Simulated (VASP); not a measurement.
Calculation: PBE GGA, VASP's PBE PAW potentials (set 64) (plane waves; VASP 6.6.1).

Input for VASP

### KPOINTS
```
Automatic mesh
0
Gamma
4 4 1
0 0 0
```

### INCAR
```
! general
SYSTEM =ZnO(110) slab
PREC   =Normal
ENCUT  =450
LREAL  =Auto
LASPH  =.TRUE.

! electronic loop
EDIFF  =1E-6
NELM   =100
NELMIN =4
ALGO   =Normal
LMAXMIX=4

! smearing
ISMEAR =0
SIGMA  =0.05

! functional
GGA    =PE

! output
LWAVE  =.FALSE.
LCHARG =.FALSE.
LORBIT =11
LVHAR  =.TRUE.

! other
LDIPOL =.TRUE.
IDIPOL =3
DIPOL  =0.5 0.5 0.5
```

File POSCAR:
```
ZnO(110) slab
1
    5.6943576614     0.0000000000     0.0000000000
    0.0000000000     5.3007135617     0.0000000000
    0.0000000000     0.0000000000    29.9680949865
Zn O
18 18
Direct
  0.1277460899   0.0244411892   0.2880730678
  0.8722539101   0.5244411892   0.2880730678
  0.6614979778   0.9973511420   0.3331744071
  0.3385020222   0.4973511420   0.3331744071
  0.1651628289   0.9992410471   0.3905749590
  0.8348371711   0.4992410471   0.3905749590
  0.6675325401   0.9989490275   0.4447075909
  0.3324674599   0.4989490275   0.4447075909
  0.1671051896   0.0005294811   0.5000000000
  0.8328948104   0.5005294811   0.5000000000
  0.6675325401   0.9989490275   0.5552924091
  0.3324674599   0.4989490275   0.5552924091
  0.1651628289   0.9992410471   0.6094250410
  0.8348371711   0.4992410471   0.6094250410
  0.6614979778   0.9973511420   0.6668255929
  0.3385020222   0.4973511420   0.6668255929
  0.1277460899   0.0244411892   0.7119269322
  0.8722539101   0.5244411892   0.7119269322
  0.1725510170   0.3741858390   0.2797442268
  0.8274489830   0.8741858390   0.2797442268
  0.6699351209   0.3764598253   0.3348656201
  0.3300648791   0.8764598253   0.3348656201
  0.1691208343   0.3790791090   0.3895180472
  0.8308791657   0.8790791090   0.3895180472
  0.6669092820   0.3790499608   0.4450890630
  0.3330907180   0.8790499608   0.4450890630
  0.1667794031   0.3799562388   0.5000000000
  0.8332205969   0.8799562388   0.5000000000
  0.6669092820   0.3790499608   0.5549109370
  0.3330907180   0.8790499608   0.5549109370
  0.1691208343   0.3790791090   0.6104819528
  0.8308791657   0.8790791090   0.6104819528
  0.6699351209   0.3764598253   0.6651343799
  0.3300648791   0.8764598253   0.6651343799
  0.1725510170   0.3741858390   0.7202557732
  0.8274489830   0.8741858390   0.7202557732
```

POTCAR, in this order: Zn O (PBE.64 set). Program: vasp_std. Read from the step before: WAVECAR.

The run wrote:

**OSZICAR**
```
       N       E                     dE             d eps       ncg     rms          rms(c)
DAV:   1    -0.157492047769E+03   -0.15749E+03   -0.40533E-05  4816   0.223E-01    0.584E-03
DAV:   2    -0.157492046767E+03    0.10021E-05   -0.37029E-05  4856   0.694E-02    0.704E-03
DAV:   3    -0.157492046439E+03    0.32809E-06   -0.12657E-05  3768   0.159E-02    0.693E-03
DAV:   4    -0.157492046111E+03    0.32825E-06   -0.33248E-06  3016   0.780E-03
   1 F= -.15749205E+03 E0= -.15749205E+03  d E =-.197663E-18
```

OUTCAR:
```
------------------------ aborting loop because EDIFF is reached ----------------------------------------
  FORCE on cell =-STRESS in cart. coord.  units (eV):
  Direction    XX          YY          ZZ          XY          YZ          ZX
  --------------------------------------------------------------------------------------
  Total       -2.0231069      0.0548270     -4.0074029      0.0000000      0.0000000      0.0000000
  in kB       -3.5833662      0.0971107     -7.0979898      0.0000000      0.0000000      0.0000000
  external PRESSURE =      -3.5280818 kB  Pullay stress =       0.0000000 kB
  volume of cell :      904.56
      direct lattice vectors                 reciprocal lattice vectors
     5.694357661  0.000000000  0.000000000     0.175612432  0.000000000  0.000000000
     0.000000000  5.300713562  0.000000000     0.000000000  0.188653846  0.000000000
     0.000000000  0.000000000 29.968094986     0.000000000  0.000000000  0.033368821
 POSITION                                       TOTAL-FORCE (eV/Angst)
 -----------------------------------------------------------------------------------
      0.72743      0.12956      8.63300        -0.019959      0.015876      0.009431
      4.96693      2.77991      8.63300         0.019959      0.015876      0.009431
      3.76681      5.28667      9.98460        -0.015523      0.003477      0.004580
      1.92755      2.63632      9.98460         0.015523      0.003477      0.004580
      0.94050      5.29669     11.70479         0.004767      0.002205      0.012220
      4.75386      2.64633     11.70479        -0.004767      0.002205      0.012220
      3.80117      5.29514     13.32704        -0.013345      0.001768      0.002079
      1.89319      2.64479     13.32704         0.013345      0.001768      0.002079
      0.95156      0.00281     14.98405        -0.006374     -0.010783      0.000000
      4.74280      2.65316     14.98405         0.006374     -0.010783      0.000000
      3.80117      5.29514     16.64106        -0.013345      0.001768     -0.002079
      1.89319      2.64479     16.64106         0.013345      0.001768     -0.002079
      0.94050      5.29669     18.26331         0.004767      0.002205     -0.012220
      4.75386      2.64633     18.26331        -0.004767      0.002205     -0.012220
      3.76681      5.28667     19.98349        -0.015523      0.003477     -0.004580
      1.92755      2.63632     19.98349         0.015523      0.003477     -0.004580
      0.72743      0.12956     21.33509        -0.019959      0.015876     -0.009431
      4.96693      2.77991     21.33509         0.019959      0.015876     -0.009431
      0.98257      1.98345      8.38340        -0.012238      0.002065      0.003564
      4.71179      4.63381      8.38340         0.012238      0.002065      0.003564
      3.81485      1.99551     10.03528        -0.015735     -0.003006      0.000784
      1.87951      4.64586     10.03528         0.015735     -0.003006      0.000784
      0.96303      2.00939     11.67311         0.000523     -0.007959      0.001633
      4.73132      4.65975     11.67311        -0.000523     -0.007959      0.001633
      3.79762      2.00924     13.33847        -0.001041     -0.009254     -0.007764
      1.89674      4.65959     13.33847         0.001041     -0.009254     -0.007764
      0.94970      2.01404     14.98405         0.014073      0.000439      0.000000
      4.74466      4.66440     14.98405        -0.014073      0.000439      0.000000
      3.79762      2.00924     16.62962        -0.001041     -0.009254      0.007764
      1.89674      4.65959     16.62962         0.001041     -0.009254      0.007764
      0.96303      2.00939     18.29498         0.000523     -0.007959     -0.001633
      4.73132      4.65975     18.29498        -0.000523     -0.007959     -0.001633
      3.81485      1.99551     19.93281        -0.015735     -0.003006     -0.000784
      1.87951      4.64586     19.93281         0.015735     -0.003006     -0.000784
      0.98257      1.98345     21.58469        -0.012238      0.002065     -0.003564
      4.71179      4.63381     21.58469         0.012238      0.002065     -0.003564
 -----------------------------------------------------------------------------------
    total drift:                                0.000000     -0.073240      0.000411
  FREE ENERGIE OF THE ION-ELECTRON SYSTEM (eV)
  ---------------------------------------------------
  free  energy   TOTEN  =      -157.4920461105 eV

  energy  without entropy=     -157.4920461105  energy(sigma->0) =     -157.49204611

 total charge

# of ion       s       p       d       tot
------------------------------------------
    1        0.506   0.462   9.873  10.841
    2        0.506   0.462   9.873  10.841
    3        0.449   0.457   9.890  10.796
    4        0.449   0.457   9.890  10.796
    5        0.447   0.450   9.887  10.783
    6        0.447   0.450   9.887  10.783
    7        0.446   0.449   9.889  10.784
    8        0.446   0.449   9.889  10.784
    9        0.446   0.452   9.890  10.787
   10        0.446   0.452   9.890  10.787
   11        0.446   0.449   9.889  10.784
   12        0.446   0.449   9.889  10.784
   13        0.447   0.450   9.887  10.783
   14        0.447   0.450   9.887  10.783
   15        0.449   0.457   9.890  10.796
   16        0.449   0.457   9.890  10.796
   17        0.506   0.462   9.873  10.841
   18        0.506   0.462   9.873  10.841
   19        1.568   3.415   0.000   4.983
   20        1.568   3.415   0.000   4.983
   21        1.561   3.438   0.000   4.999
   22        1.561   3.438   0.000   4.999
   23        1.561   3.430   0.000   4.992
   24        1.561   3.430   0.000   4.992
   25        1.560   3.438   0.000   4.998
   26        1.560   3.438   0.000   4.998
   27        1.560   3.436   0.000   4.996
   28        1.560   3.436   0.000   4.996
   29        1.560   3.438   0.000   4.998
   30        1.560   3.438   0.000   4.998
   31        1.561   3.430   0.000   4.992
   32        1.561   3.430   0.000   4.992
   33        1.561   3.438   0.000   4.999
   34        1.561   3.438   0.000   4.999
   35        1.568   3.415   0.000   4.983
   36        1.568   3.415   0.000   4.983
--------------------------------------------------
tot         36.406  69.929 177.934 284.269
```
(Selected blocks of OUTCAR.)

At this cut-off the stress carries a Pulay error, which pulls relaxed volumes low.

The cell is a thin slab with vacuum, built from ZnO (wurtzite): (110) face.
